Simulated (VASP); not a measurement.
Calculation: PBE GGA with spin-orbit coupling, VASP's PBE PAW potentials (set 64) (plane waves; VASP).

VASP input:

INCAR:
```
SYSTEM = PbSe
PREC = Accurate
ENCUT = 400
EDIFF = 1E-6
NELM = 100
ALGO = Normal
LREAL = .FALSE.
LASPH = .TRUE.
ISMEAR = 0
SIGMA = 0.05
GGA = PE
LMAXMIX = 4
LWAVE = .TRUE.
LCHARG = .FALSE.
LSORBIT = .TRUE.
MAGMOM = 0 0 0 0 0 0
GGA_COMPAT = .FALSE.
```

**POSCAR**
```
PbSe
1
    0.0000000000     3.1070660421     3.1070660421
    3.1070660421     0.0000000000     3.1070660421
    3.1070660421     3.1070660421     0.0000000000
Pb Se
1 1
Direct
  0.0000000000   0.0000000000   0.0000000000
  0.5000000000   0.5000000000   0.5000000000
```

**KPOINTS**
```
Automatic mesh
0
Gamma
6 6 6
0 0 0
```

POTCAR, in this order: Pb_d Se (PBE.64 set). Program: vasp_ncl.

What VASP printed:

OUTCAR:
```
 ion  position               nearest neighbor table
   1  0.000  0.000  0.000-   2 3.11   2 3.11   2 3.11   2 3.11   2 3.11   2 3.11
   2  0.500  0.500  0.500-   1 3.11   1 3.11   1 3.11   1 3.11   1 3.11   1 3.11
  LATTYP: Found a face centered cubic cell.
 ALAT       =     6.2141320842
 Subroutine PRICEL returns:
 Original cell was already a primitive cell.
 Subroutine GETGRP returns: Found 48 space group operations
The static configuration has the point symmetry O_h .
The dynamic configuration has the point symmetry O_h .
The overall configuration has the point symmetry O_h .
 Subroutine INISYM returns: Found 48 space group operations
 Subroutine IBZKPT returns following result:
 Found     16 irreducible k-points:

 Following reciprocal coordinates:
            Coordinates               Weight
  0.000000  0.000000  0.000000      1.000000
  0.166667  0.000000  0.000000      8.000000
  0.333333  0.000000  0.000000      8.000000
  0.500000  0.000000  0.000000      4.000000
  0.166667  0.166667  0.000000      6.000000
  0.333333  0.166667  0.000000     24.000000
  0.500000  0.166667  0.000000     24.000000
 -0.333333  0.166667  0.000000     24.000000
 -0.166667  0.166667  0.000000     12.000000
  0.333333  0.333333  0.000000      6.000000
  0.500000  0.333333  0.000000     24.000000
 -0.333333  0.333333  0.000000     12.000000
  0.500000  0.500000  0.000000      3.000000
  0.500000  0.333333  0.166667     24.000000
 -0.333333  0.333333  0.166667     24.000000
 -0.333333  0.500000  0.166667     12.000000
   k-points           NKPTS =     16   k-points in BZ     NKDIM =     16   number of bands    NBANDS=     28
   number of dos      NEDOS =    301   number of ions     NIONS =      2
   total plane-waves  NPLWV =  27000
   dimension x,y,z NGX =    30 NGY =   30 NGZ =   30
   dimension x,y,z NGXF=    60 NGYF=   60 NGZF=   60
   ions per type =               1   1
   PREC   = accura    normal or accurate (medium, high low for compatibility)
   ISTART =      0    job   : 0-new  1-cont  2-samecut
   ICHARG =      2    charge: 1-file 2-atom 10-const
   ISPIN  =      1    spin polarized calculation?
   LNONCOLLINEAR =      T non collinear calculations
   LSORBIT =      T    spin-orbit coupling
   INIWAV =      1    electr: 0-lowe 1-rand  2-diag
   ENCUT  =  400.0 eV  29.40 Ry    5.42 a.u.   7.17  7.17  7.17*2*pi/ulx,y,z
   NELM   =    100;   NELMIN=  2; NELMDL= -5     # of ELM steps
   EDIFF  = 0.1E-05   stopping-criterion for ELM
   LREAL  =      F    real-space projection
   NLSPLINE    = F    spline interpolate recip. space projectors
   LMAXMIX     =    4 max onsite mixed and CHGCAR
   VOSKOWN=      0    Vosko Wilk Nusair interpolation
   EDIFFG = 0.1E-04   stopping-criterion for IOM
   NSW    =      0    number of steps for IOM
   NBLOCK =      1;   KBLOCK =      1    inner block; outer block
   IBRION =     -1    ionic relax: 0-MD 1-quasi-New 2-CG
   NFREE  =      0    steps in history (QN), initial steepest desc. (CG)
   ISIF   =      2    stress and relaxation
   ISYM   =      2    0-nonsym 1-usesym 2-fastsym
   TEIN   =    0.0    initial temperature
   TEBEG  =    0.0;   TEEND  =   0.0 temperature during run
   SMASS  =  -3.00    Nose mass-parameter (am)
   PSTRESS=    0.0 pullay stress
   NELECT =      20.0000    total number of electrons
   EFERMI =   0.00;   METHOD = LEGACY
   ISMEAR =     0;   SIGMA  =   0.05  broadening in eV -4-tet -1-fermi 0-gaus
   IALGO  =     38    algorithm
   LDIAG  =      T    sub-space diagonalisation (order eigenvalues)
   IMIX   =      4    mixing-type and parameters
     AMIX     =   0.40;   BMIX     =  1.00
     AMIX_MAG =   1.60;   BMIX_MAG =  1.00
     AMIN     =   0.10
   GGA     = PE    functional components
   VOSKOWN =     0    Vosko Wilk Nusair interpolation
...
```

**OSZICAR**
```
       N       E                     dE             d eps       ncg     rms          rms(c)
DAV:   1     0.186810625157E+03    0.18681E+03   -0.79608E+03   896   0.122E+03
DAV:   2     0.112840605303E+02   -0.17553E+03   -0.17069E+03   920   0.356E+02
DAV:   3    -0.803384268458E+01   -0.19318E+02   -0.18860E+02  1160   0.140E+02
DAV:   4    -0.885754153922E+01   -0.82370E+00   -0.82070E+00  1076   0.314E+01
DAV:   5    -0.888734906322E+01   -0.29808E-01   -0.29805E-01  1300   0.598E+00    0.263E+00
DAV:   6    -0.861318274991E+01    0.27417E+00   -0.62844E-01  1212   0.703E+00    0.140E+00
DAV:   7    -0.861557106193E+01   -0.23883E-02   -0.12803E-01  1040   0.205E+00    0.900E-01
DAV:   8    -0.861856687559E+01   -0.29958E-02   -0.12017E-02  1072   0.136E+00    0.442E-01
DAV:   9    -0.861888080359E+01   -0.31393E-03   -0.13532E-03   992   0.368E-01    0.185E-01
DAV:  10    -0.861856596328E+01    0.31484E-03   -0.16195E-03  1192   0.431E-01    0.449E-02
DAV:  11    -0.861863553759E+01   -0.69574E-04   -0.28376E-04   964   0.123E-01    0.127E-02
DAV:  12    -0.861863792653E+01   -0.23889E-05   -0.23384E-05  1000   0.409E-02    0.447E-03
DAV:  13    -0.861863825619E+01   -0.32966E-06   -0.30829E-06   904   0.154E-02
   1 F= -.86186383E+01 E0= -.86182000E+01  d E =-.876478E-03  mag=     0.0000    -0.0000     0.0000
```

OUTCAR:
```
------------------------ aborting loop because EDIFF is reached ----------------------------------------
  FORCE on cell =-STRESS in cart. coord.  units (eV):
  Direction    XX          YY          ZZ          XY          YZ          ZX
  --------------------------------------------------------------------------------------
  Total       -0.0660473     -0.0660473     -0.0660473     -0.0000000      0.0000000     -0.0000000
  in kB       -1.7639416     -1.7639416     -1.7639416     -0.0000000      0.0000000     -0.0000000
  external PRESSURE =      -1.7639416 kB  Pullay stress =       0.0000000 kB
  volume of cell :       59.99
      direct lattice vectors                 reciprocal lattice vectors
     0.000000000  3.107066042  3.107066042    -0.160923519  0.160923519  0.160923519
     3.107066042  0.000000000  3.107066042     0.160923519 -0.160923519  0.160923519
     3.107066042  3.107066042  0.000000000     0.160923519  0.160923519 -0.160923519
  FREE ENERGIE OF THE ION-ELECTRON SYSTEM (eV)
  ---------------------------------------------------
  free  energy   TOTEN  =        -8.6186382562 eV

  energy  without entropy=       -8.6177617781  energy(sigma->0) =       -8.61820002

 Ion:    1  E_soc:     -0.8337020

 Ion:    2  E_soc:     -0.0477088
```
(Selected blocks of OUTCAR.)

The structure comes from a computed database's PbSe entry (Fm-3m); how it stands against other phases isn't given here. It was relaxed first.
